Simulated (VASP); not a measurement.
# SiB3 (P4_2) in VASP: single point with PBE

Aim: the single point of SiB3 with PBE.

All numbers are computed with VASP 6.6.1; they aren't measurements. Logs are shortened: lines on timing, memory, paths and dates and some standing lists are left out, and cuts for length are marked.

## 1. The cell of the first run

Symmetry: P4_2, No. 77, tetragonal system. The conventional cell has a = 4.866 Å, b = 4.866 Å, c = 3.188 Å, α = 90.00°, β = 90.00°, γ = 90.00°. Si (site symmetry 2) has 8 B at 2.08 to 2.56 Å within 2.8 Å. Within 2.1 Å of B (site symmetry 2) lie 2 B at 1.59 Å. Within 2.3 Å of B (site symmetry 1) lie 5 B at 1.72 to 2.00 Å and 2 Si at 2.08 Å.

The cell was generated, and may not be a known phase.

## 2. Single point, PBE

INCAR reads:

```
PREC = Accurate ; ENCUT = 500
EDIFF = 1E-6 ; ISMEAR = 0
SIGMA = 0.2 ; LREAL = F
LASPH = T ; NELM = 120
ALGO = Normal ; ISIF = 2
LWAVE = F ; LCHARG = F
GGA = PE ; NBANDS = 23
GGA_COMPAT = F
```

KPOINTS reads:

```
regular mesh
0
Gamma
  4 4 5
```

POSCAR reads:

```
SiB3
1.0
    4.8661559671      0.0000000000      0.0000000000
    0.0000000000      4.8661559671      0.0000000000
    0.0000000000      0.0000000000      3.1878708956
Si B
2 6
Direct
    0.0000000000      0.5000000000      0.0015992682
    0.5000000000      0.0000000000      0.5015992682
    0.0000000000      0.0000000000      0.2514085261
    0.0000000000      0.0000000000      0.7514085261
    0.3748417555      0.3758415982      0.7490079479
    0.6251582445      0.6241584018      0.7490079479
    0.6241584018      0.3748417555      0.2490079479
    0.3758415982      0.6251582445      0.2490079479
```

Potentials or basis: VASP PAW PBE potentials, release 64 (Si, B).

Run with:

```
> cat potpaw_PBE.64/Si/POTCAR potpaw_PBE.64/B/POTCAR > POTCAR
> mpirun -np 1 vasp_std > vasp.out
```

OUTCAR:

```text
PREC = Accurate
   ENCUT = 500
   EDIFF = 1E-6
   ISMEAR = 0
   LREAL = F
   LASPH = T
   NELM = 120
   ISIF = 2
   GGA = PE

 ion  position               nearest neighbor table
   1  0.000  0.500  0.002-   7 2.08   8 2.08   5 2.08   6 2.08   3 2.56   3 2.56   4 2.56   4 2.56

   2  0.500  0.000  0.502-   5 2.08   6 2.08   7 2.08   8 2.08   4 2.56   4 2.56   3 2.56   3 2.56

   3  0.000  0.000  0.251-   4 1.59   4 1.59   1 2.56   1 2.56   2 2.56   2 2.56
   4  0.000  0.000  0.751-   3 1.59   3 1.59   2 2.56   2 2.56   1 2.56   1 2.56
   5  0.375  0.376  0.749-   6 1.72   7 2.00   8 2.00   7 2.00   8 2.00   2 2.08   1 2.08
   6  0.625  0.624  0.749-   5 1.72   7 2.00   8 2.00   7 2.00   8 2.00   2 2.08   1 2.08
   7  0.624  0.375  0.249-   8 1.72   6 2.00   5 2.00   5 2.00   6 2.00   1 2.08   2 2.08
   8  0.376  0.625  0.249-   7 1.72   6 2.00   5 2.00   5 2.00   6 2.00   1 2.08   2 2.08

  LATTYP: Found a simple tetragonal cell.
 ALAT       =     4.8661559671
 C/A-ratio  =     0.6551107110

  Lattice vectors:

 A1 = (   4.8661559671,   0.0000000000,   0.0000000000)
 A2 = (   0.0000000000,   4.8661559671,   0.0000000000)
 A3 = (   0.0000000000,   0.0000000000,   3.1878708956)

Analysis of symmetry for initial positions (statically):
=====================================================================
 Subroutine PRICEL returns:
 Original cell was already a primitive cell.

 Routine SETGRP: Setting up the symmetry group for a
 simple tetragonal supercell.

 Subroutine GETGRP returns: Found  4 space group operations
 (whereof  2 operations were pure point group operations)
 out of a pool of 16 trial point group operations.

The static configuration has the point symmetry C_2 .
 The point group associated with its full space group is C_2 .

Analysis of symmetry for dynamics (positions and initial velocities):
=====================================================================
 Subroutine PRICEL returns:
 Original cell was already a primitive cell.

 Routine SETGRP: Setting up the symmetry group for a
 simple tetragonal supercell.

 Subroutine GETGRP returns: Found  4 space group operations
 (whereof  2 operations were pure point group operations)
 out of a pool of 16 trial point group operations.

The dynamic configuration has the point symmetry C_2 .
 The point group associated with its full space group is C_2 .

 Subroutine INISYM returns: Found  4 space group operations
 (whereof  2 operations are pure point group operations),
 and found     1 'primitive' translations

----------------------------------------------------------------------------------------

                                     Primitive cell

  volume of cell :      75.4871

  direct lattice vectors                    reciprocal lattice vectors
     4.866155967  0.000000000  0.000000000     0.205501017  0.000000000  0.000000000
     0.000000000  4.866155967  0.000000000     0.000000000  0.205501017  0.000000000
     0.000000000  0.000000000  3.187870896     0.000000000  0.000000000  0.313688990

  length of vectors
     4.866155967  4.866155967  3.187870896     0.205501017  0.205501017  0.313688990

  position of ions in fractional coordinates (direct lattice)
     0.000000000  0.500000000  0.001599268
     0.500000000  0.000000000  0.501599268
     0.000000000  0.000000000  0.251408526
     0.000000000  0.000000000  0.751408526
     0.374841756  0.375841598  0.749007948
     0.625158244  0.624158402  0.749007948
     0.624158402  0.374841756  0.249007948
     0.375841598  0.625158244  0.249007948

  ion indices of the primitive-cell ions
   primitive index   ion index
                 1           1
                 2           2
                 3           3
                 4           4
                 5           5
                 6           6
                 7           7
                 8           8

----------------------------------------------------------------------------------------

 KPOINTS: regular mesh

Automatic generation of k-mesh.
 Grid dimensions read from file:
 generate k-points for:    4    4    5

 Generating k-lattice:

  Cartesian coordinates                     Fractional coordinates (reciprocal lattice)
     0.051375254  0.000000000  0.000000000     0.250000000  0.000000000  0.000000000
     0.000000000  0.051375254  0.000000000     0.000000000  0.250000000  0.000000000
     0.000000000  0.000000000  0.062737798     0.000000000  0.000000000  0.200000000

  Length of vectors
     0.051375254  0.051375254  0.062737798

  Shift w.r.t. Gamma in fractional coordinates (k-lattice)
     0.000000000  0.000000000  0.000000000

 Subroutine IBZKPT returns following result:
 ===========================================

 Found     18 irreducible k-points:

 Following reciprocal coordinates:
            Coordinates               Weight
  0.000000  0.000000  0.000000      1.000000
  0.250000  0.000000  0.000000      4.000000
  0.500000  0.000000  0.000000      2.000000
  0.250000  0.250000  0.000000      4.000000
  0.500000  0.250000  0.000000      4.000000
  0.500000  0.500000  0.000000      1.000000
[... 10 lines left out ...]
  0.500000  0.250000  0.400000      8.000000
  0.500000  0.500000  0.400000      2.000000
   k-points           NKPTS =     18   k-points in BZ     NKDIM =     18   number of bands    NBANDS=     23
   number of dos      NEDOS =    301   number of ions     NIONS =      8
   total plane-waves  NPLWV =  31104
   dimension x,y,z NGX =    36 NGY =   36 NGZ =   24
   dimension x,y,z NGXF=    72 NGYF=   72 NGZF=   48
   ions per type =               2   6
   NGX,Y,Z   is equivalent  to a cutoff of  12.30, 12.30, 12.52 a.u.
   NGXF,Y,Z  is equivalent  to a cutoff of  24.60, 24.60, 25.03 a.u.
 SYSTEM =  unknown system
   PREC   = accura    normal or accurate (medium, high low for compatibility)
   ISTART =      0    job   : 0-new  1-cont  2-samecut
   ICHARG =      2    charge: 1-file 2-atom 10-const
   ISPIN  =      1    spin polarized calculation?
   LNONCOLLINEAR =      F non collinear calculations
   LSORBIT =      F    spin-orbit coupling
   LASPH  =      T    aspherical Exc in radial PAW
   ENCUT  =  500.0 eV  36.75 Ry    6.06 a.u.   8.87  8.87  5.81*2*pi/ulx,y,z
   NELM   =    120;   NELMIN=  2; NELMDL= -5     # of ELM steps
   EDIFF  = 0.1E-05   stopping-criterion for ELM
   LREAL  =      F    real-space projection
   EDIFFG = 0.1E-04   stopping-criterion for IOM
   NSW    =      0    number of steps for IOM
   IBRION =     -1    ionic relax: 0-MD 1-quasi-New 2-CG
   NFREE  =      0    steps in history (QN), initial steepest desc. (CG)
   ISIF   =      2    stress and relaxation
   ISYM   =      2    0-nonsym 1-usesym 2-fastsym
   POTIM  = 0.5000    time-step for ionic-motion
   TEBEG  =    0.0;   TEEND  =   0.0 temperature during run
   PSTRESS=    0.0 pullay stress
   NELECT =      26.0000    total number of electrons
   NUPDOWN=      -1.0000    fix difference up-down
   EMIN   =  10.00;   EMAX   =-10.00  energy-range for DOS
   EFERMI =   0.00;   METHOD = LEGACY
   ISMEAR =     0;   SIGMA  =   0.20  broadening in eV -4-tet -1-fermi 0-gaus
   EFERMI_NEDOS =   21; number of points for ismear=-14 and -15
   IALGO  =     38    algorithm
   IMIX   =      4    mixing-type and parameters
     AMIX     =   0.40;   BMIX     =  1.00
     AMIX_MAG =   1.60;   BMIX_MAG =  1.00
  volume/ion in A,a.u.               =       9.44        63.68
  Fermi-wavevector in a.u.,A,eV,Ry     =   1.147559  2.168572 17.917399  1.316892
  Thomas-Fermi vector in A             =   2.284238
   LORBIT       =      0    0 simple, 1 ext, 2 COOP (PROOUT), +10 PAW based schemes
   GGA     = PE    functional components
   LHFCALC =     F    Hartree Fock is set to
   AEXX    =    0.0000 exact exchange contribution
   IVDW    =     0    specifies the selected vdW correction
   LEPSILON=     F    determine dielectric tensor
   LRPA    =     F    only Hartree local field effects (RPA)
 non-spin polarized calculation
 Gauss-broadening in eV      SIGMA  =   0.20
  energy-cutoff  :      500.00
  volume of cell :       75.49
 maximum number of plane-waves:      1944
 NGX is ok and might be reduce to    36
   NGX = 17   NGY = 17   NGZ = 11

 number of electron      26.0000000 magnetization

 Free energy of the ion-electron system (eV)
  ---------------------------------------------------
  ext. energy  EPLUGINS =         0.00000000
  ---------------------------------------------------
  free energy    TOTEN  =       -43.91464623 eV

  energy without entropy =      -43.86914088  energy(sigma->0) =      -43.89189356

 E-fermi :   7.6386     XC(G=0): -11.3562

 val. band max:        7.6361743305   @ k =   0.5000   0.2500   0.4000
 cond. band min:       7.8661888098   @ k =   0.5000   0.2500   0.0000
 fundamental gap:      0.2300144793
 Fermi energy:         7.6386137621

 k-point     1 :       0.0000    0.0000    0.0000
  band No.  band energies     occupation
      1      -8.0663      2.00000
      2      -3.5947      2.00000
      3      -1.6645      2.00000
      4      -1.6127      2.00000
      5      -1.6127      2.00000
      6       2.2597      2.00000
[... 15 lines left out ...]
     22      14.2063      0.00000
     23      15.4771      0.00000

 k-point     2 :       0.2500    0.0000    0.0000
  band No.  band energies     occupation
      1      -7.8481      2.00000
      2      -4.4952      2.00000
      3      -2.2350      2.00000
      4      -1.3941      2.00000
      5       0.1637      2.00000
      6       0.8724      2.00000
[... 15 lines left out ...]
     22      14.1381      0.00000
     23      14.6298      0.00000

 k-point     3 :       0.5000    0.0000    0.0000
  band No.  band energies     occupation
      1      -7.5434      2.00000
      2      -5.3125      2.00000
      3      -1.7275      2.00000
      4      -1.0842      2.00000
      5      -0.8376      2.00000
      6       1.0016      2.00000
[... 15 lines left out ...]
     22      13.6825      0.00000
     23      14.2055      0.00000

 k-point     4 :       0.2500    0.2500    0.0000
  band No.  band energies     occupation
      1      -7.6416      2.00000
      2      -4.4646      2.00000
      3      -3.5770      2.00000
      4      -1.2329      2.00000
      5       0.6495      2.00000
      6       0.8645      2.00000
[... 15 lines left out ...]
     22      13.8092      0.00000
     23      14.5577      0.00000

 k-point     5 :       0.5000    0.2500    0.0000
  band No.  band energies     occupation
      1      -7.3616      2.00000
      2      -4.9882      2.00000
      3      -3.4106      2.00000
      4      -2.3299      2.00000
      5       1.0251      2.00000
      6       2.0688      2.00000
[... 278 lines left out ...]
 k-point    16 :       0.2500    0.2500    0.4000
  band No.  band energies     occupation
      1      -5.7834      2.00000
      2      -3.5779      2.00000
      3      -2.6967      2.00000
      4      -1.6467      2.00000
      5      -0.2316      2.00000
      6       0.0099      2.00000
[... 15 lines left out ...]
     22      14.1984      0.00000
     23      14.9446      0.00000

 k-point    17 :       0.5000    0.2500    0.4000
  band No.  band energies     occupation
      1      -5.5276      2.00000
      2      -3.2992      2.00000
      3      -3.1932      2.00000
      4      -1.5635      2.00000
      5      -1.0831      2.00000
      6      -0.1560      2.00000
[... 15 lines left out ...]
     22      14.1250      0.00000
     23      14.7155      0.00000

 k-point    18 :       0.5000    0.5000    0.4000
  band No.  band energies     occupation
      1      -5.3136      2.00000
      2      -3.0826      2.00000
      3      -2.5512      2.00000
      4      -2.4219      2.00000
      5      -1.9857      2.00000
      6      -0.0679      2.00000
[... 15 lines left out ...]
     22      12.9185      0.00000
     23      12.9816      0.00000

------------------------ aborting loop because EDIFF is reached ----------------------------------------

  FORCE on cell =-STRESS in cart. coord.  units (eV):
  Direction    XX          YY          ZZ          XY          YZ          ZX
  --------------------------------------------------------------------------------------
  -------------------------------------------------------------------------------------
  Total        0.0597788      0.0597788     -0.2591421     -0.0000000      0.0000000      0.0000000
  in kB        1.2687754      1.2687754     -5.5001662     -0.0000000      0.0000000      0.0000000
  external PRESSURE =      -0.9875384 kB  Pullay stress =       0.0000000 kB

 VOLUME and BASIS-vectors are now :
 -----------------------------------------------------------------------------
  energy-cutoff  :      500.00
  volume of cell :       75.49
      direct lattice vectors                 reciprocal lattice vectors
     4.866155967  0.000000000  0.000000000     0.205501017  0.000000000  0.000000000
     0.000000000  4.866155967  0.000000000     0.000000000  0.205501017  0.000000000
     0.000000000  0.000000000  3.187870896     0.000000000  0.000000000  0.313688990

 POSITION                                       TOTAL-FORCE (eV/Angst)
 -----------------------------------------------------------------------------------
      0.00000      2.43308      0.00510         0.000000      0.000000     -0.008091
      2.43308      0.00000      1.59903         0.000000      0.000000     -0.008091
      0.00000      0.00000      0.80146         0.000000      0.000000     -0.003419
      0.00000      0.00000      2.39539         0.000000      0.000000     -0.003419
      1.82404      1.82890      2.38774        -0.035133     -0.040551      0.005755
      3.04212      3.03725      2.38774         0.035133      0.040551      0.005755
      3.03725      1.82404      0.79381         0.040551     -0.035133      0.005755
      1.82890      3.04212      0.79381        -0.040551      0.035133      0.005755
 -----------------------------------------------------------------------------------
    total drift:                               -0.000000      0.000000     -0.000014

  FREE ENERGIE OF THE ION-ELECTRON SYSTEM (eV)
  ---------------------------------------------------
  free  energy   TOTEN  =       -43.9146462313 eV

  energy  without entropy=      -43.8691408819  energy(sigma->0) =      -43.89189356
```

It took 30 s on 1 thread of Intel Xeon 8481C, shared host; peak memory 0.18 GiB.

What came out:

```yaml
Free_energy: -43.9146 eV
Pressure: -0.1 GPa
Largest_force: 0.054 eV/Å
Band_gap_on_the_k_mesh: zero (bands 13 and 14 overlap by 3.18 eV)
```

Forces in eV/Å, atoms in the order of the input:
```
Si   0.000  0.000 -0.008
Si   0.000  0.000 -0.008
B    0.000  0.000 -0.003
B    0.000  0.000 -0.003
B   -0.035 -0.041  0.006
B    0.035  0.041  0.006
B    0.041 -0.035  0.006
B   -0.041  0.035  0.006
```

Stress tensor (GPa, compression positive):
```
 0.13  0.00  0.00
 0.00  0.13  0.00
 0.00  0.00 -0.55
```

Caveat: the k points lie up to 0.39 Å⁻¹ apart, too coarse for converged energies and pressures of a metal.

The gap in the log of VASP goes by the Fermi energy; the results here count the filled bands.